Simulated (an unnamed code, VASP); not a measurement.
# Si2WN4 (WSi2N4 bilayer, AB) in two plane-wave programs, part 2 of 2

One calculation is typed for both programs; each brings its own data sets. How far apart do they land? Of the first pair: The structure shown is the start of the unnamed-code relaxation below; VASP solves that cell, so the two are compared at the walk's first step.

VASP 6.6.1 and the unnamed code.

So far: The starting structure; the unnamed code: relaxation, PBE with D4.

## 3. VASP: single point, PBE with D4, start cell, pair 1

Level of this step: PBE with D4, no spin polarisation; plane waves and PAW (N, Si, W) (VASP).

The same cell, functional, mesh and smearing now go to VASP, with its own data sets.

Lines of VASP's logs that name or quote its potential files are left out.

INCAR

```
SYSTEM = Si2WN4
PREC = Accurate
ENCUT = 520
EDIFF = 1E-06
NELM = 120
ISMEAR = -1
SIGMA = 0.05
LREAL = .FALSE.
ALGO = Normal
GGA = PE
IVDW = 13
NBANDS = 48
LASPH = .TRUE.
LORBIT = 11
LWAVE = .FALSE.
LCHARG = .FALSE.
ISIF = 2
LDIPOL = .TRUE.
IDIPOL = 3
DIPOL = 0.5 0.5 0.5
LVHAR = .TRUE.
GGA_COMPAT = .FALSE.
EFERMI = MIDGAP
NELMDL = -8
KPAR = 4
```

POSCAR

```
Si2WN4
1.0
    2.9200000000      0.0000000000      0.0000000000
   -1.4600000000      2.5287940000      0.0000000000
    0.0000000000      0.0000000000     65.8020440000
N Si W
8 4 2
Direct
    0.0000000000      0.0000000000      0.3677697307
    0.3333333333      0.6666666667      0.4014986525
    0.3333333333      0.6666666667      0.4419557241
    0.0000000000      0.0000000000      0.4756846459
    0.3333333333      0.6666666667      0.5243153541
    0.6666666667      0.3333333333      0.5580442759
    0.6666666667      0.3333333333      0.5985013475
    0.3333333333      0.6666666667      0.6322302693
    0.3333333333      0.6666666667      0.3749037340
    0.3333333333      0.6666666667      0.4685506426
    0.6666666667      0.3333333333      0.5314493574
    0.6666666667      0.3333333333      0.6250962660
    0.0000000000      0.0000000000      0.4217271883
    0.3333333333      0.6666666667      0.5782728117
```

KPOINTS

```
Automatic mesh
0
Gamma
12 12 1
0 0 0
```

The projector-augmented-wave data sets are N, Si and W (PBE family, release 64).

Run with:

```console
> mpirun -np 4 vasp_std
```

Numbers of over 12 decimals in the logs are rounded to 6 here.

Output:

```text
[banner, memory and clock lines left out]
running    4 mpi-ranks, on    1 nodes
 distrk:  each k-point on    1 cores,    4 groups
 distr:  one band on    1 cores,    1 groups

 POSCAR found type information on POSCAR N SiW
 POSCAR found :  3 types and      14 ions
 LDA part: xc-table for (Slater+PW92), standard interpolation
|                                                                             |
|           W    W    AA    RRRRR   N    N  II  N    N   GGGG   !!!           |
|           W    W   A  A   R    R  NN   N  II  NN   N  G    G  !!!           |
|           W    W  A    A  R    R  N N  N  II  N N  N  G       !!!           |
|           W WW W  AAAAAA  RRRRR   N  N N  II  N  N N  G  GGG   !            |
|           WW  WW  A    A  R   R   N   NN  II  N   NN  G    G                |
|           W    W  A    A  R    R  N    N  II  N    N   GGGG   !!!           |
|                                                                             |
|     One of the lattice vectors is very long (>50 A), but AMIN is rather     |
|     large. This can spoil convergence since charge sloshing might occur     |
|     along the long lattice vector. If problems with convergence are         |
|     observed, try to decrease AMIN to a smaller value (e.g. 0.01).          |
|     Note: This warning only applies if the self-consistency cycle is        |
|     used.                                                                   |
|                                                                             |

 POSCAR, INCAR and KPOINTS ok, starting setup
 FFT: planning ... GRIDC
 FFT: planning ... GRID_SOFT
 FFT: planning ... GRID
 WAVECAR not read
 entering main loop
       N       E                     dE             d eps       ncg     rms          rms(c)
DAV:   1     0.593742572756E+03    0.59374E+03   -0.27092E+04  1888   0.112E+03
DAV:   2    -0.480789001636E+02   -0.64182E+03   -0.61006E+03  2624   0.279E+02
DAV:   3    -0.142903459390E+03   -0.94825E+02   -0.93860E+02  2288   0.114E+02
DAV:   4    -0.146326474724E+03   -0.34230E+01   -0.34042E+01  2440   0.261E+01
DAV:   5    -0.146435961978E+03   -0.10949E+00   -0.10929E+00  2400   0.406E+00
DAV:   6    -0.146440321648E+03   -0.43597E-02   -0.43576E-02  2440   0.869E-01
DAV:   7    -0.146440522788E+03   -0.20114E-03   -0.20111E-03  2504   0.163E-01
DAV:   8    -0.146440529124E+03   -0.63365E-05   -0.63361E-05  2360   0.302E-02    0.520E+01
DAV:   9    -0.127827460052E+03    0.18613E+02   -0.77929E+01  2312   0.367E+01    0.161E+01
DAV:  10    -0.127390896965E+03    0.43656E+00   -0.88079E+00  2472   0.151E+01    0.162E+01
DAV:  11    -0.127001904388E+03    0.38899E+00   -0.63271E-01  2408   0.512E+00    0.373E+00
DAV:  12    -0.126985494871E+03    0.16410E-01   -0.33032E-01  2400   0.261E+00    0.142E+00
DAV:  13    -0.126984183325E+03    0.13115E-02   -0.26438E-02  2328   0.928E-01    0.121E+00
DAV:  14    -0.126982732247E+03    0.14511E-02   -0.70787E-03  2328   0.392E-01    0.444E-01
[...]
DAV:  25    -0.126982523561E+03   -0.30199E-04   -0.58113E-07  1680   0.260E-03    0.934E-04
DAV:  26    -0.126982543470E+03   -0.19909E-04   -0.29852E-07  1600   0.164E-03    0.768E-04
DAV:  27    -0.126982560359E+03   -0.16889E-04   -0.34650E-07  1576   0.153E-03    0.553E-04
DAV:  28    -0.126982565423E+03   -0.50644E-05   -0.94031E-08  1448   0.101E-03    0.325E-04
DAV:  29    -0.126982568371E+03   -0.29479E-05   -0.58562E-08  1440   0.789E-04    0.336E-04
DAV:  30    -0.126982570061E+03   -0.16896E-05   -0.30253E-08  1440   0.541E-04    0.281E-04
DAV:  31    -0.126982571424E+03   -0.13636E-05   -0.28078E-08  1400   0.411E-04    0.125E-04
DAV:  32    -0.126982571985E+03   -0.56026E-06   -0.11865E-08  1400   0.352E-04
   1 F= -.13141317E+03 E0= -.13141317E+03  d E =-.423768E-11
```

From OUTCAR (step 3):

```text
ion  position               nearest neighbor table
   1  0.000  0.000  0.368-   9 1.75   9 1.75   9 1.75
   2  0.333  0.667  0.401-   9 1.75  13 2.15  13 2.15  13 2.15
   3  0.333  0.667  0.442-  10 1.75  13 2.15  13 2.15  13 2.15
   4  0.000  0.000  0.476-  10 1.75  10 1.75  10 1.75
   5  0.333  0.667  0.524-  11 1.75  11 1.75  11 1.75
   6  0.667  0.333  0.558-  11 1.75  14 2.15  14 2.15  14 2.15
   7  0.667  0.333  0.599-  12 1.75  14 2.15  14 2.15  14 2.15
   8  0.333  0.667  0.632-  12 1.75  12 1.75  12 1.75
   9  0.333  0.667  0.375-   1 1.75   1 1.75   1 1.75   2 1.75
  10  0.333  0.667  0.469-   4 1.75   4 1.75   4 1.75   3 1.75
  11  0.667  0.333  0.531-   5 1.75   5 1.75   5 1.75   6 1.75
  12  0.667  0.333  0.625-   8 1.75   8 1.75   8 1.75   7 1.75
  13  0.000  0.000  0.422-   2 2.15   3 2.15   2 2.15   3 2.15   2 2.15   3 2.15
  14  0.333  0.667  0.578-   7 2.15   6 2.15   7 2.15   6 2.15   7 2.15   6 2.15

  LATTYP: Found a hexagonal cell.
 ALAT       =     2.9200000000
 C/A-ratio  =    22.5349465753

 Subroutine GETGRP returns: Found  6 space group operations
 (whereof  6 operations were pure point group operations)

The static configuration has the point symmetry C_3v.

 Found     19 irreducible k-points:

   k-points           NKPTS =     19   k-points in BZ     NKDIM =     19   number of bands    NBANDS=     48

   dimension x,y,z NGX =    24 NGY =   24 NGZ =  490
   dimension x,y,z NGXF=    48 NGYF=   48 NGZF=  980

   ENCUT  =  520.0 eV  38.22 Ry    6.18 a.u.   5.43  5.43122.35*2*pi/ulx,y,z

   NELECT =      68.0000    total number of electrons

 k-points in reciprocal lattice and weights: Automatic mesh
   0.00000000  0.00000000  0.00000000       0.007
   0.08333333  0.00000000  0.00000000       0.042
   0.16666667  0.00000000  0.00000000       0.042
   0.25000000  0.00000000  0.00000000       0.042
   0.33333333  0.00000000  0.00000000       0.042
   0.41666667 -0.00000000  0.00000000       0.042
   0.50000000  0.00000000  0.00000000       0.021
   0.08333333  0.08333333  0.00000000       0.042
   0.16666667  0.08333333  0.00000000       0.083
[...]
0.33333333  0.25000000  0.00000000       0.083
   0.33333333  0.33333333  0.00000000       0.014

 dipolmoment           0.000000      0.000000     -0.003747 electrons x Angstroem

 average (electrostatic) potential at core
       1 -70.1474       2 -69.6654       3 -69.6659       4 -70.1512       5 -70.2404
       6 -69.7577       7 -69.7573       8 -70.2393       9 -91.4949      10 -91.5047
      11 -91.5905      12 -91.5867      13 -47.2027      14 -47.2946

 E-fermi :  -0.1891

 k-point     1 :       0.0000    0.0000    0.0000
  band No.  band energies     occupation
    ...
     30      -3.3410      2.00000
     31      -3.2492      2.00000
     32      -3.2492      2.00000
     33      -1.5709      2.00000
     34      -1.4534      2.00000
     35       1.4641      0.00000
     36       1.4641      0.00000
     37       1.5557      0.00000
     38       1.5557      0.00000
     39       2.2847      0.00000
    ...

 k-point     2 :       0.0833    0.0000    0.0000
  band No.  band energies     occupation
    ...
     30      -3.3960      2.00000
     31      -3.3695      2.00000
     32      -3.2735      2.00000
     33      -1.6160      2.00000
     34      -1.5143      2.00000
     35       1.2762      0.00000
     36       1.3806      0.00000
     37       1.4738      0.00000
     38       1.5654      0.00000
     39       2.0845      0.00000
    ...

 k-point     3 :       0.1667    0.0000    0.0000
  band No.  band energies     occupation
    ...
     30      -3.7568      2.00000
     31      -3.5472      2.00000
     32      -3.4055      2.00000
     33      -1.9197      2.00000
     34      -1.8279      2.00000
     35       1.1992      0.00000
     36       1.3214      0.00000
     37       1.5317      0.00000
     38       1.6233      0.00000
     39       2.0708      0.00000
    ...

  DFT-D4 for vdW energy calculation

  Edisp (eV):   -4.43060

  Total      -9.60740    -9.60740   -10.82254    -0.00000     0.00000    -0.00000
  in kB     -31.67967   -31.67967   -35.68652    -0.00000     0.00000    -0.00000
  external pressure =      -33.02 kB  Pullay stress =        0.00 kB

  energy-cutoff  :      520.00
  volume of cell :      485.89
      direct lattice vectors                 reciprocal lattice vectors
     2.920000000  0.000000000  0.000000000     0.342465753  0.197722709  0.000000000
    -1.460000000  2.528794000  0.000000000     0.000000000  0.395445418  0.000000000
     0.000000000  0.000000000 65.802044000     0.000000000  0.000000000  0.015197096

 POSITION                                       TOTAL-FORCE (eV/Angst)
 -----------------------------------------------------------------------------------
      0.00000      0.00000     24.20000        -0.000000      0.000000     -0.595235
     -0.00000      1.68586     26.41943        -0.000000      0.000000      1.894873
     -0.00000      1.68586     29.08159        -0.000000     -0.000000     -1.886637
      0.00000      0.00000     31.30102        -0.000000     -0.000000      0.584327
     -0.00000      1.68586     34.50102         0.000000     -0.000000     -0.597979
      1.46000      0.84293     36.72045        -0.000000      0.000000      1.887523
      1.46000      0.84293     39.38261         0.000000     -0.000000     -1.894554
     -0.00000      1.68586     41.60204        -0.000000      0.000000      0.595248
     -0.00000      1.68586     24.66943        -0.000000      0.000000      0.697835
     -0.00000      1.68586     30.83159        -0.000000     -0.000000     -0.620364
      1.46000      0.84293     34.97045        -0.000000      0.000000      0.635307
      1.46000      0.84293     41.13261        -0.000000      0.000000     -0.697861
      0.00000      0.00000     27.75051         0.000000     -0.000000     -0.000380
     -0.00000      1.68586     38.05153         0.000000     -0.000000     -0.002103
 -----------------------------------------------------------------------------------
    total drift:                                0.000000     -0.000018      0.000042

  FREE ENERGIE OF THE ION-ELECTRON SYSTEM (eV)
  ---------------------------------------------------
  free  energy   TOTEN  =      -131.4131672100 eV

  energy  without entropy=     -131.4131672100  energy(sigma->0) =     -131.41316721

 vacuum level on the upper side and lower side of the slab         3.757         3.849

 total charge
# of ion       s       p       d       tot
------------------------------------------
    1        1.221   2.688   0.000   3.910
    2        1.233   2.551   0.000   3.785
    3        1.233   2.551   0.000   3.785
    4        1.222   2.689   0.000   3.911
    5        1.222   2.689   0.000   3.911
    6        1.233   2.551   0.000   3.785
    7        1.233   2.551   0.000   3.785
    8        1.222   2.688   0.000   3.910
    9        0.676   0.964   0.000   1.640
   10        0.676   0.964   0.000   1.640
   11        0.676   0.964   0.000   1.640
   12        0.676   0.964   0.000   1.640
   13        0.571   0.810   4.194   5.574
   14        0.571   0.810   4.194   5.574
--------------------------------------------------
tot         13.666  26.435   8.387  48.488

[... 3 further parts left out ...]
```

This run has no spin polarisation, so a moment on W, if there is one, isn't seen. The gap is read on the k-mesh alone, so it is an upper bound where the band edges lie off the mesh. The data set W keeps the semicore shell frozen, which is cheaper and a little less accurate.

## 4. Side by side

Known differences besides the potentials themselves: the unnamed code cuts the interaction across the vacuum, VASP repeats the sheet with a dipole correction (LDIPOL); the data sets hold 84 valence electrons in the unnamed code (on its default PAW (the set named soft_2) files) and 68 in VASP; the cutoff is 420 eV in the unnamed code and 520 eV in VASP. Total energies have different zeros and are not compared.

Forces on 9 of the 14 atoms, those with the largest forces and the largest differences (eV/Å; atoms numbered as in POSCAR):

| atom | unnamed code x, y, z | VASP x, y, z |
| --- | --- | --- |
| N2 | 0.000, 0.000, 1.867 | 0.000, 0.000, 1.895 |
| N3 | 0.000, 0.000, -1.858 | 0.000, 0.000, -1.887 |
| N4 | 0.000, 0.000, 0.626 | 0.000, 0.000, 0.584 |
| N5 | 0.000, 0.000, -0.639 | 0.000, 0.000, -0.598 |
| N6 | 0.000, 0.000, 1.859 | 0.000, 0.000, 1.888 |
| N7 | 0.000, 0.000, -1.867 | 0.000, 0.000, -1.895 |
| N8 | 0.000, 0.000, 0.633 | 0.000, 0.000, 0.595 |
| Si9 | 0.000, 0.000, 0.701 | 0.000, 0.000, 0.698 |
| Si12 | 0.000, 0.000, -0.701 | 0.000, 0.000, -0.698 |

The forces differ by 15 meV/Å r.m.s., which is 2.3 % of the r.m.s. force of 0.645 eV/Å (both taken over all components). Where the cell holds vacuum, a pressure given here is an average over it and none of the material.

## 5. The unnamed code: relaxation, PBE with D4

This run makes the geometry at which the two programs are then compared.

The structure compared here is the end of the unnamed-code relaxation.

This is the run of step 2 again, met here at its other cell.

## 6. VASP: single point, PBE with D4, relaxed cell, pair 2

The same cell, functional, mesh and smearing now go to VASP, with its own data sets.

INCAR is that of step 3.

POSCAR

```
Si2WN4
1.0
    2.8890617503      0.0000000000      0.0000000000
   -1.4445308752      2.5020008689      0.0000000000
    0.0000000000      0.0000000000     65.8020441666
N Si W
8 4 2
Direct
    0.0000000000      0.0000000000      0.3705082352
    0.3333333333      0.6666666667      0.4050394351
    0.3333333333      0.6666666667      0.4433964808
    0.0000000000      0.0000000000      0.4778503130
    0.3333333333      0.6666666667      0.5221355285
    0.6666666667      0.3333333333      0.5566067368
    0.6666666667      0.3333333333      0.5949622000
    0.3333333333      0.6666666667      0.6294933894
    0.3333333333      0.6666666667      0.3784377975
    0.3333333333      0.6666666667      0.4699924355
    0.6666666667      0.3333333333      0.5300125939
    0.6666666667      0.3333333333      0.6215638185
    0.0000000000      0.0000000000      0.4242180712
    0.3333333333      0.6666666667      0.5757829646
```

KPOINTS is that of step 3.

Run with:

```console
> mpirun -np 4 vasp_std
```

Output:

```text
[banner, memory and clock lines left out]
running    4 mpi-ranks, on    1 nodes
[...]
LDA part: xc-table for (Slater+PW92), standard interpolation
 [... a notice as in an earlier step ...]

 POSCAR, INCAR and KPOINTS ok, starting setup
[...]
entering main loop
       N       E                     dE             d eps       ncg     rms          rms(c)
DAV:   1     0.580553861833E+03    0.58055E+03   -0.27563E+04  1944   0.113E+03
DAV:   2    -0.537912818615E+02   -0.63435E+03   -0.60215E+03  2616   0.280E+02
DAV:   3    -0.142886614412E+03   -0.89095E+02   -0.88255E+02  2232   0.111E+02
DAV:   4    -0.146028626145E+03   -0.31420E+01   -0.31254E+01  2432   0.253E+01
[...]
DAV:  30    -0.127243834092E+03   -0.18749E-05   -0.54193E-08  1440   0.836E-04    0.666E-04
DAV:  31    -0.127243835200E+03   -0.11081E-05   -0.28615E-08  1400   0.815E-04    0.259E-04
DAV:  32    -0.127243835652E+03   -0.45266E-06   -0.14914E-08  1352   0.455E-04
   1 F= -.13188178E+03 E0= -.13188178E+03  d E =-.193371E-10
```

Hardware: 4 MPI ranks of Intel Xeon Platinum 8488C (Sapphire Rapids), shared host.

Parts of OUTCAR (step 6):

```text
  Edisp (eV):   -4.63795

  Total      -0.88906    -0.88906    -0.67310     0.00000     0.00000     0.00000
  in kB      -2.99473    -2.99473    -2.26728     0.00000     0.00000     0.00000
  external pressure =       -2.75 kB  Pullay stress =        0.00 kB

 POSITION                                       TOTAL-FORCE (eV/Angst)
 -----------------------------------------------------------------------------------
      0.00000      0.00000     24.38020         0.000000      0.000000      0.048501
     -0.00000      1.66800     26.65242         0.000000     -0.000000     -0.027665
     -0.00000      1.66800     29.17639         0.000000     -0.000000      0.026749
      0.00000      0.00000     31.44353        -0.000000      0.000000     -0.053544
     -0.00000      1.66800     34.35759         0.000000      0.000000      0.052587
      1.44453      0.83400     36.62586         0.000000     -0.000000     -0.026707
      1.44453      0.83400     39.14973         0.000000     -0.000000      0.027492
     -0.00000      1.66800     41.42195         0.000000     -0.000000     -0.048461
     -0.00000      1.66800     24.90198         0.000000     -0.000000     -0.004779
     -0.00000      1.66800     30.92646        -0.000000      0.000000      0.004172
      1.44453      0.83400     34.87591         0.000000     -0.000000     -0.003016
      1.44453      0.83400     40.90017         0.000000     -0.000000      0.004712
      0.00000      0.00000     27.91442        -0.000000     -0.000000     -0.004131
     -0.00000      1.66800     37.88770        -0.000000      0.000000      0.004089
 -----------------------------------------------------------------------------------
    total drift:                                0.000000     -0.000000     -0.000188

  FREE ENERGIE OF THE ION-ELECTRON SYSTEM (eV)
  ---------------------------------------------------
  free  energy   TOTEN  =      -131.8817822529 eV

  energy  without entropy=     -131.8817822528  energy(sigma->0) =     -131.88178225

[... 1 part as in an earlier step ...]

[... 2 further parts left out ...]
[key lines of the parts left out:]
E-fermi :  -0.1737
```

## 7. Side by side

What differs besides the data sets and the points named for the pairs above, as far as they apply: the data sets hold 84 valence electrons in the unnamed code (on its default PAW (the set named soft_2) files) and 68 in VASP. Total energies have different zeros and are not compared.

Both answers:

| quantity | unnamed code | VASP | difference |
| --- | --- | --- | --- |
| gap on the k mesh (eV) | 2.227 | 2.243 | -0.016 |

The largest component of a force difference here is 53 meV/Å. A gap on the mesh is an upper bound, since the band edges may lie between its points; neither run holds spin-orbit coupling, which can move the band edges of a compound of W. Where the cell holds vacuum, a pressure given here is an average over it and none of the material.

## 8. Further runs

Further runs change the set-up of one program: the unnamed code's method, potentials or start, or VASP's data sets, cutoff or form of LDA. The table gives the unnamed code less VASP for each quantity, since a change that brings one quantity closer may part another.

| run | r.m.s. force difference (meV/Å) | gap on the k mesh (eV) |
| --- | --- | --- |
| as above | 18 | -0.016 |
| VASP with the data sets N, Si and W_sv | 27 | 0.0072 |

## 9. Results

```json
{
 "r.m.s. force difference (single point, PBE with D4, start cell, pair 1)": "2.3 % of the r.m.s. force",
 "r.m.s. force difference (single point, PBE with D4, relaxed cell, pair 2)": "18 meV/Å"
}
```

In words: The r.m.s. force difference is 18 meV/Å (single point, PBE with D4, relaxed cell, pair 2), beyond the 12 meV/Å picked in this series as the mark of a large difference. The data sets hold unlike numbers of valence electrons (84 in the unnamed code and 68 in VASP), so part of the differences may come from the potentials. Single point, PBE with D4, relaxed cell, pair 2, VASP with the data sets N, Si and W_sv: r.m.s. force difference goes from 18 to 27 meV/Å; the difference in gap on the k mesh goes from -0.016 to 0.0072 eV. How closely two codes agree says nothing of how well the functional describes the real material.

[Lines on the potential files, build, host, timing and source positions are cut from VASP's logs without a mark.]

[Logs are printed without paths, hosts, clocks, repeated set-up lines and the standing remarks that a program may print on its own settings, such as how far it seeks lower states.]

[Hosts, paths, dates, database ids (printed as entryN), source tags and the programs' standing remarks are cut or masked in the printed files.]

[VASP runs that did not converge can be left out without a line of their own.]
